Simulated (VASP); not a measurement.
Method: PBEsol GGA, VASP's PBE PAW potentials (set 64) (plane waves; VASP).

A VASP calculation is set up with these files.

File POSCAR:
```
HgS
1
    0.0000000000     2.7366400000     2.7366400000
    2.7366400000     0.0000000000     2.7366400000
    2.7366400000     2.7366400000     0.0000000000
Hg S
1 1
Direct
  0.0000000000   0.0000000000   0.0000000000
  0.2500000000   0.2500000000   0.2500000000
```

File KPOINTS:
```
Regular mesh
0
G
8 8 8
```

INCAR:
```
NSW = 60   # most ionic steps
EDIFF = 1E-6   # SCF stop (eV)
PREC = Accurate
LREAL = .FALSE.   # projection in real space or not
ENCUT = 400   # plane-wave cut-off (eV)
LMAXMIX = 6
SIGMA = 0.05   # width (eV)
LASPH = .TRUE.   # aspherical one-centre terms
ALGO = Normal   # blocked Davidson
LCHARG = .FALSE.
SYSTEM = HgS
EDIFFG = -0.01
LWAVE = .FALSE.
NELM = 100   # most electronic steps
IBRION = 2
GGA = PS
ISIF = 3   # ions, shape and volume
ISMEAR = 0   # Gaussian
```

POTCAR, in this order: Hg S (PBE.64 set). Program: vasp_std.

What VASP printed:

File OUTCAR:
```
 ion  position               nearest neighbor table
   1  0.000  0.000  0.000-   2 2.37   2 2.37   2 2.37   2 2.37
   2  0.250  0.250  0.250-   1 2.37   1 2.37   1 2.37   1 2.37
  LATTYP: Found a face centered cubic cell.
 ALAT       =     5.4732800000
 Subroutine PRICEL returns:
 Original cell was already a primitive cell.
 Subroutine GETGRP returns: Found 24 space group operations
The static configuration has the point symmetry T_d .
The dynamic configuration has the point symmetry T_d .
 Subroutine INISYM returns: Found 24 space group operations
 Subroutine IBZKPT returns following result:
 Found     29 irreducible k-points:

 Following reciprocal coordinates:
            Coordinates               Weight
  0.000000  0.000000  0.000000      1.000000
  0.125000  0.000000  0.000000      8.000000
  0.250000  0.000000  0.000000      8.000000
  0.375000  0.000000  0.000000      8.000000
  0.500000  0.000000  0.000000      4.000000
  0.125000  0.125000  0.000000      6.000000
  0.250000  0.125000  0.000000     24.000000
  0.375000  0.125000  0.000000     24.000000
  0.500000  0.125000  0.000000     24.000000
 -0.375000  0.125000  0.000000     24.000000
 -0.250000  0.125000  0.000000     24.000000
 -0.125000  0.125000  0.000000     12.000000
  0.250000  0.250000  0.000000      6.000000
  0.375000  0.250000  0.000000     24.000000
  0.500000  0.250000  0.000000     24.000000
 -0.375000  0.250000  0.000000     24.000000
 -0.250000  0.250000  0.000000     12.000000
  0.375000  0.375000  0.000000      6.000000
  0.500000  0.375000  0.000000     24.000000
 -0.375000  0.375000  0.000000     12.000000
  0.500000  0.500000  0.000000      3.000000
  0.375000  0.250000  0.125000     24.000000
  0.500000  0.250000  0.125000     48.000000
 -0.375000  0.250000  0.125000     24.000000
  0.500000  0.375000  0.125000     24.000000
 -0.375000  0.375000  0.125000     48.000000
 -0.250000  0.375000  0.125000     24.000000
 -0.375000  0.500000  0.125000     12.000000
 -0.250000  0.500000  0.250000      6.000000
   k-points           NKPTS =     29   k-points in BZ     NKDIM =     29   number of bands    NBANDS=     13
   number of dos      NEDOS =    301   number of ions     NIONS =      2
   total plane-waves  NPLWV =  21952
   dimension x,y,z NGX =    28 NGY =   28 NGZ =   28
   dimension x,y,z NGXF=    56 NGYF=   56 NGZF=   56
   ions per type =               1   1
   PREC   = accura    normal or accurate (medium, high low for compatibility)
   ISTART =      0    job   : 0-new  1-cont  2-samecut
   ICHARG =      2    charge: 1-file 2-atom 10-const
   ISPIN  =      1    spin polarized calculation?
   LNONCOLLINEAR =      F non collinear calculations
   LSORBIT =      F    spin-orbit coupling
   INIWAV =      1    electr: 0-lowe 1-rand  2-diag
   ENCUT  =  400.0 eV  29.40 Ry    5.42 a.u.   6.31  6.31  6.31*2*pi/ulx,y,z
   NELM   =    100;   NELMIN=  2; NELMDL= -5     # of ELM steps
   EDIFF  = 0.1E-05   stopping-criterion for ELM
   LREAL  =      F    real-space projection
   NLSPLINE    = F    spline interpolate recip. space projectors
   LMAXMIX     =    6 max onsite mixed and CHGCAR
   VOSKOWN=      0    Vosko Wilk Nusair interpolation
   EDIFFG = -.1E-01   stopping-criterion for IOM
   NSW    =     60    number of steps for IOM
   NBLOCK =      1;   KBLOCK =     60    inner block; outer block
   IBRION =      2    ionic relax: 0-MD 1-quasi-New 2-CG
   NFREE  =      1    steps in history (QN), initial steepest desc. (CG)
   ISIF   =      3    stress and relaxation
   ISYM   =      2    0-nonsym 1-usesym 2-fastsym
   TEIN   =    0.0    initial temperature
   TEBEG  =    0.0;   TEEND  =   0.0 temperature during run
   SMASS  =  -3.00    Nose mass-parameter (am)
...
```

File OSZICAR:
```
...
DAV:   6    -0.499870614306E+01    0.25756E-02   -0.97323E-03   889   0.120E+00    0.391E-01
DAV:   7    -0.499938621721E+01   -0.68007E-03   -0.19712E-03   824   0.583E-01    0.150E-01
DAV:   8    -0.499965343992E+01   -0.26722E-03   -0.32582E-04   864   0.162E-01    0.726E-02
DAV:   9    -0.499966106109E+01   -0.76212E-05   -0.78940E-06   869   0.248E-02    0.268E-02
DAV:  10    -0.499966526924E+01   -0.42082E-05   -0.76033E-06   824   0.263E-02    0.343E-03
DAV:  11    -0.499966541037E+01   -0.14113E-06   -0.22866E-07   597   0.525E-03
   2 F= -.49996654E+01 E0= -.49995889E+01  d E =-.298798E+00
       N       E                     dE             d eps       ncg     rms          rms(c)
DAV:   1    -0.107557315103E+02   -0.57561E+01   -0.10311E+02   804   0.122E+02    0.167E+01
DAV:   2    -0.557105212890E+01    0.51847E+01   -0.16283E+01   779   0.574E+01    0.404E+00
DAV:   3    -0.528856217776E+01    0.28249E+00   -0.11820E+00   784   0.916E+00    0.274E+00
DAV:   4    -0.526735863316E+01    0.21204E-01   -0.45730E-02   794   0.155E+00    0.179E+00
DAV:   5    -0.526312380939E+01    0.42348E-02   -0.58430E-03   908   0.113E+00    0.743E-01
DAV:   6    -0.526329035381E+01   -0.16654E-03   -0.40435E-03   839   0.612E-01    0.716E-02
DAV:   7    -0.526327372678E+01    0.16627E-04   -0.23200E-04   897   0.193E-01    0.682E-02
DAV:   8    -0.526328433012E+01   -0.10603E-04   -0.28441E-05   824   0.588E-02    0.241E-02
DAV:   9    -0.526328857229E+01   -0.42422E-05   -0.46531E-06   884   0.229E-02    0.291E-03
DAV:  10    -0.526328927898E+01   -0.70669E-06   -0.10913E-06   605   0.110E-02
   3 F= -.52632893E+01 E0= -.52632139E+01  d E =-.562422E+00
       N       E                     dE             d eps       ncg     rms          rms(c)
DAV:   1    -0.526609658505E+01   -0.28080E-02   -0.57101E-02   774   0.315E+00    0.403E-01
DAV:   2    -0.526357127230E+01    0.25253E-02   -0.59437E-03   809   0.125E+00    0.154E-01
DAV:   3    -0.526330863124E+01    0.26264E-03   -0.81767E-04   804   0.327E-01    0.146E-01
DAV:   4    -0.526329180868E+01    0.16823E-04   -0.55916E-05   794   0.848E-02    0.178E-02
DAV:   5    -0.526328959250E+01    0.22162E-05   -0.18744E-05   864   0.722E-02    0.975E-03
DAV:   6    -0.526329001406E+01   -0.42156E-06   -0.20412E-06   426   0.193E-02
   4 F= -.52632900E+01 E0= -.52632147E+01  d E =-.562422E+00
       N       E                     dE             d eps       ncg     rms          rms(c)
DAV:   1    -0.526329111297E+01   -0.15205E-05   -0.18489E-06   382   0.178E-02    0.482E-03
DAV:   2    -0.526329106866E+01    0.44311E-07   -0.35249E-07   377   0.103E-02
   5 F= -.52632911E+01 E0= -.52632157E+01  d E =-.105460E-05
       N       E                     dE             d eps       ncg     rms          rms(c)
DAV:   1    -0.526329428524E+01   -0.31723E-05   -0.11506E-05   754   0.449E-02    0.606E-03
DAV:   2    -0.526329378253E+01    0.50271E-06   -0.12856E-06   377   0.183E-02
   6 F= -.52632938E+01 E0= -.52632185E+01  d E =-.376847E-05
       N       E                     dE             d eps       ncg     rms          rms(c)
DAV:   1    -0.526329371063E+01    0.57461E-06   -0.22612E-07   377   0.460E-03    0.253E-03
DAV:   2    -0.526329367019E+01    0.40439E-07   -0.19046E-08   377   0.144E-03
   7 F= -.52632937E+01 E0= -.52632183E+01  d E =0.112334E-06
       N       E                     dE             d eps       ncg     rms          rms(c)
DAV:   1    -0.526329365811E+01    0.52520E-07   -0.22755E-09   377   0.499E-04    0.550E-04
DAV:   2    -0.526329364798E+01    0.10132E-07   -0.61873E-10   377   0.238E-04
   8 F= -.52632936E+01 E0= -.52632183E+01  d E =0.134546E-06
       N       E                     dE             d eps       ncg     rms          rms(c)
DAV:   1    -0.526329369201E+01   -0.33895E-07   -0.53267E-09   377   0.944E-04    0.917E-05
DAV:   2    -0.526329369168E+01    0.32992E-09   -0.51514E-10   377   0.391E-04
   9 F= -.52632937E+01 E0= -.52632184E+01  d E =0.908494E-07
       N       E                     dE             d eps       ncg     rms          rms(c)
DAV:   1    -0.526329380118E+01   -0.10917E-06   -0.21517E-08   377   0.198E-03    0.229E-04
DAV:   2    -0.526329380225E+01   -0.10691E-08   -0.24881E-09   377   0.866E-04
  10 F= -.52632938E+01 E0= -.52632185E+01  d E =-.197176E-07
       N       E                     dE             d eps       ncg     rms          rms(c)
DAV:   1    -0.526329402456E+01   -0.22338E-06   -0.85042E-08   377   0.392E-03    0.475E-04
DAV:   2    -0.526329402475E+01   -0.18508E-09   -0.10099E-08   377   0.174E-03
  11 F= -.52632940E+01 E0= -.52632187E+01  d E =-.242218E-06
       N       E                     dE             d eps       ncg     rms          rms(c)
DAV:   1    -0.526329447805E+01   -0.45349E-06   -0.34044E-07   377   0.785E-03    0.958E-04
DAV:   2    -0.526329447016E+01    0.78901E-08   -0.40511E-08   377   0.348E-03
  12 F= -.52632945E+01 E0= -.52632191E+01  d E =-.687632E-06
       N       E                     dE             d eps       ncg     rms          rms(c)
DAV:   1    -0.526329540762E+01   -0.92957E-06   -0.13621E-06   377   0.157E-02    0.192E-03
DAV:   2    -0.526329535712E+01    0.50498E-07   -0.16217E-07   377   0.697E-03
  13 F= -.52632954E+01 E0= -.52632200E+01  d E =-.157459E-05
       N       E                     dE             d eps       ncg     rms          rms(c)
DAV:   1    -0.526329737046E+01   -0.19628E-05   -0.55745E-06   609   0.314E-02    0.392E-03
DAV:   2    -0.526329711833E+01    0.25213E-06   -0.66358E-07   377   0.134E-02
  14 F= -.52632971E+01 E0= -.52632218E+01  d E =-.333581E-05
       N       E                     dE             d eps       ncg     rms          rms(c)
DAV:   1    -0.526330167710E+01   -0.43066E-05   -0.22428E-05   814   0.632E-02    0.754E-03
DAV:   2    -0.526330058372E+01    0.10934E-05   -0.25823E-06   609   0.258E-02    0.430E-03
DAV:   3    -0.526330040366E+01    0.18006E-06   -0.37639E-07   377   0.683E-03
  15 F= -.52633004E+01 E0= -.52632251E+01  d E =-.662114E-05
       N       E                     dE             d eps       ncg     rms          rms(c)
DAV:   1    -0.526331142521E+01   -0.10841E-04   -0.99839E-05   774   0.133E-01    0.171E-02
DAV:   2    -0.526330711197E+01    0.43132E-05   -0.10487E-05   764   0.527E-02    0.654E-03
DAV:   3    -0.526330656982E+01    0.54215E-06   -0.14071E-06   377   0.140E-02
  16 F= -.52633066E+01 E0= -.52632312E+01  d E =-.127873E-04
       N       E                     dE             d eps       ncg     rms          rms(c)
DAV:   1    -0.526333681312E+01   -0.29701E-04   -0.39911E-04   779   0.267E-01    0.343E-02
DAV:   2    -0.526331920756E+01    0.17606E-04   -0.41926E-05   804   0.105E-01    0.130E-02
DAV:   3    -0.526331720357E+01    0.20040E-05   -0.58554E-06   739   0.279E-02    0.126E-02
DAV:   4    -0.526331665308E+01    0.55049E-06   -0.39841E-07   377   0.732E-03
  17 F= -.52633167E+01 E0= -.52632413E+01  d E =-.228706E-04
       N       E                     dE             d eps       ncg     rms          rms(c)
DAV:   1    -0.526340721383E+01   -0.90010E-04   -0.15581E-03   774   0.521E-01    0.671E-02
DAV:   2    -0.526333890976E+01    0.68304E-04   -0.16185E-04   804   0.206E-01    0.261E-02
DAV:   3    -0.526333138274E+01    0.75270E-05   -0.22294E-05   809   0.542E-02    0.247E-02
DAV:   4    -0.526332999405E+01    0.13887E-05   -0.14661E-06   412   0.138E-02    0.282E-03
DAV:   5    -0.526332970203E+01    0.29202E-06   -0.62491E-07   377   0.125E-02
  18 F= -.52633297E+01 E0= -.52632544E+01  d E =-.359195E-04
```

OUTCAR:
```
------------------------ aborting loop because EDIFF is reached ----------------------------------------
  FORCE on cell =-STRESS in cart. coord.  units (eV):
  Direction    XX          YY          ZZ          XY          YZ          ZX
  --------------------------------------------------------------------------------------
  Total        0.0100257      0.0100257      0.0100257      0.0000000     -0.0000000      0.0000000
  in kB        0.3164579      0.3164579      0.3164579      0.0000000     -0.0000000      0.0000000
  external PRESSURE =       0.3164579 kB  Pullay stress =       0.0000000 kB
  volume of cell :       50.76
      direct lattice vectors                 reciprocal lattice vectors
    -0.000000000  2.938726595  2.938726595    -0.170141721  0.170141721  0.170141721
     2.938726595  0.000000000  2.938726595     0.170141721 -0.170141721  0.170141721
     2.938726595  2.938726595  0.000000000     0.170141721  0.170141721 -0.170141721
  FREE ENERGIE OF THE ION-ELECTRON SYSTEM (eV)
  ---------------------------------------------------
  free  energy   TOTEN  =        -5.2633297020 eV

  energy  without entropy=       -5.2631790427  energy(sigma->0) =       -5.26325437

 reached required accuracy - stopping structural energy minimisation
```
(Selected blocks of OUTCAR.)

### CONTCAR
```
HgS
   1.00000000000000
    -0.0000000000000000    2.9387265945745784    2.9387265945745784
     2.9387265945745784    0.0000000000000000    2.9387265945745784
     2.9387265945745784    2.9387265945745784    0.0000000000000000
  Hg              S
     1     1
Direct
     0.0000000000000000    0.0000000000000000    0.0000000000000000
     0.2500000000000000    0.2500000000000000    0.2500000000000000
```

Energy and stress use the plane-wave basis of the starting cell.

The structure was generated: HgS was put into the zinc blende type (F-43m), which need not be its known phase. This run relaxes it. Symmetry was kept, so distortions that lower it aren't found.
